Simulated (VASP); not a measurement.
A cell of ZrS2 (1T layered) near equilibrium:

```xyz
3
Lattice="1.8413 -3.1893 0.0000 1.8413 3.1893 0.0000 0.0000 0.0000 6.5466" Properties=species:S:1:pos:R:3 pbc="T T T"
Zr     0.0000     0.0000     0.0000
S      1.8413     1.0631     1.4507
S      1.8413    -1.0631     5.0959
```

The numbers are results of PBE GGA, VASP's PBE PAW potentials (set 64) (plane waves; VASP), not measurements.

Without a dispersion term in the relaxation, distances and binding between the weakly bound layers, chains or molecules are unreliable, and so is what depends on them.

```json
[
 {"run": "as it is", "ΔE (meV/atom)": "0.0", "σxx": "0.03", "σyy": "0.03", "σzz": "-0.01", "largest shear component, with its sign (GPa)": "0.00", "largest force (eV/Å)": "0.011"},
 {"run": "after one change", "ΔE (meV/atom)": "1.7", "σxx": "0.07", "σyy": "0.05", "σzz": "0.06", "largest shear component, with its sign (GPa)": "1.04", "largest force (eV/Å)": "0.210"}
]
```
Stress is in GPa, positive when the cell is compressed.

Question: Which change was made?
A. biaxial strain of +0.5 % in the xz plane
B. atom 2 (S) moved by -0.050 Å along x
C. isotropic strain of +1.0 %
D. uniaxial strain of -0.5 % along x

Answer: B, atom 2 (S) moved by -0.050 Å along x

The compound is ZrS2 in the 1T layered structure.
